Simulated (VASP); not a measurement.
VASP runs on RbCl (rock salt) share one base input (PBE GGA, plane waves, VASP's PBE PAW potentials (set 64)) and change the settings named in each case.

File POSCAR:
```
RbCl
1
    0.0000000000     3.3558000000     3.3558000000
    3.3558000000     0.0000000000     3.3558000000
    3.3558000000     3.3558000000     0.0000000000
Rb Cl
1 1
Direct
  0.0000000000   0.0000000000   0.0000000000
  0.5000000000   0.5000000000   0.5000000000
```

### INCAR
```
SYSTEM  =  RbCl
PREC  =  Accurate; ENCUT  =  400; LREAL  =  .False.
LASPH  =  .True.
EDIFF  =  1E-6; NELM  =  100; ALGO  =  Normal
LMAXMIX  =  4
ISMEAR  =  0; SIGMA  =  0.05
GGA  =  PE
ISIF  =  2
LWAVE  =  .False.; LCHARG  =  .False.
```

**KPOINTS**
```
kpoints
0
G
 6 6 6
```

POTCAR, in this order: Rb_sv Cl (PBE.64 set). Program: vasp_std.

```csv
change,E(σ→0) (eV/atom),pressure (GPa),gap on the mesh (eV)
base run,-3.3380,-0.08,4.81
"ENCUT = 800, POTCAR Rb_sv Cl_h (PBE.64 set)",-3.3385,-0.07,4.81
"ENCUT = 520, POTCAR Rb_pv Cl (PBE.64 set)",-3.3182,0.10,4.80
ENCUT = 520,-3.3379,-0.08,4.82
```
 Energies of different potentials or functionals have different zeros.

The compound is RbCl in the rock salt structure. The cell was not relaxed at this level.
